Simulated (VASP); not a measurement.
The cell holds one SnSe2 (1T layered) monolayer, with vacuum along c. Ionisation potential and electron affinity count from the cell's own band edges, surface states included.

Input:

```
SnSe2
1.0
    3.77237     0.00000     0.00000
   -1.88619     3.26697     0.00000
    0.00000     0.00000    18.60447
Se Sn
2 1
Direct
  0.66667   0.33333   0.41520
  0.33333   0.66667   0.58480
  0.00000   0.00000   0.50000
```

Calculation: LDA (Ceperley-Alder, Perdew-Zunger), VASP's LDA PAW potentials (set 64) (plane waves; VASP). Run with 400 eV cut-off, 12×12×1 Γ-centred mesh, Gaussian smearing of 0.050 eV, potentials Se Sn_d.

```
Quantity                                       Result
----------------------------------------  -----------
energy to cut it from the bulk, per area  13.3 meV/Å²
ionisation potential                          6.15 eV
electron affinity                             5.44 eV
```

The cell is a sheet with vacuum, built from SnSe2 (1T layered).
